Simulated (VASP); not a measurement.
Data:

```
CELL_PARAMETERS angstrom
      1.22705    -2.12531     0.00000
      1.22705     2.12531     0.00000
      0.00000     0.00000     3.95823
ATOMIC_POSITIONS crystal
  Co 0.33333 0.66667 0.25000
  Co 0.66667 0.33333 0.75000
```
Starting moments (μB, in the order of the record's atoms Co Co): 1.6 1.6.

The numbers are results of PBEsol GGA, VASP's PBE PAW potentials (set 64) (plane waves; VASP), not measurements. Run with 480 eV cut-off, 24×24×12 Γ-centred mesh, first-order Methfessel-Paxton smearing of 0.10 eV, potentials Co.

Each row applies one change to this cell, which was relaxed at other settings and keeps the small stress of the first row; at a fixed cut-off the stress holds a Pulay part, so it need not integrate to ΔE exactly. Stress is in GPa, positive when the cell is compressed.

| change | ΔE (meV/atom) | σxx | σyy | σzz | largest shear component, with its sign (GPa) | largest force (eV/Å) | moment (μB) |
|---|---|---|---|---|---|---|---|
| none | 0.0 | 0.00 | 0.00 | 0.15 | 0.00 | 0.000 | 3.11 |
| atom 2 (Co) moved by 0.020 Å along z | 0.8 | 0.04 | 0.04 | 0.29 | 0.00 | 0.159 | 3.12 |
| atom 2 (Co) moved by -0.020 Å along z | 0.8 | 0.04 | 0.04 | 0.29 | 0.00 | 0.159 | 3.12 |
| atom 2 (Co) moved by 0.040 Å along z | 3.2 | 0.22 | 0.22 | 0.73 | 0.00 | 0.321 | 3.12 |
| atom 2 (Co) moved by -0.040 Å along z | 3.2 | 0.22 | 0.22 | 0.73 | 0.00 | 0.321 | 3.12 |
| atom 2 (Co) moved by 0.070 Å along z | 9.9 | 0.68 | 0.68 | 1.89 | 0.00 | 0.580 | 3.14 |
| atom 2 (Co) moved by -0.070 Å along z | 9.9 | 0.68 | 0.68 | 1.89 | 0.00 | 0.580 | 3.14 |
| atom 2 (Co) moved by 0.100 Å along z | 20.7 | 1.34 | 1.34 | 3.56 | 0.00 | 0.871 | 3.16 |
| atom 2 (Co) moved by -0.100 Å along z | 20.7 | 1.34 | 1.34 | 3.56 | 0.00 | 0.871 | 3.16 |
| atom 2 (Co) moved by 0.140 Å along z | 42.5 | 2.45 | 2.45 | 6.52 | 0.00 | 1.319 | 3.17 |
| atom 2 (Co) moved by -0.140 Å along z | 42.5 | 2.45 | 2.45 | 6.52 | 0.00 | 1.319 | 3.17 |
| atom 2 (Co) moved by 0.180 Å along z | 73.9 | 3.90 | 3.90 | 10.29 | 0.00 | 1.831 | 3.18 |
| atom 2 (Co) moved by -0.180 Å along z | 73.9 | 3.90 | 3.90 | 10.29 | 0.00 | 1.831 | 3.18 |

Failed runs are left out, and for metals the shear rows, which the mesh's noise covers.

The compound is Co in the hcp structure. The spin order is the one that the start imposed; others were not tried in this run.
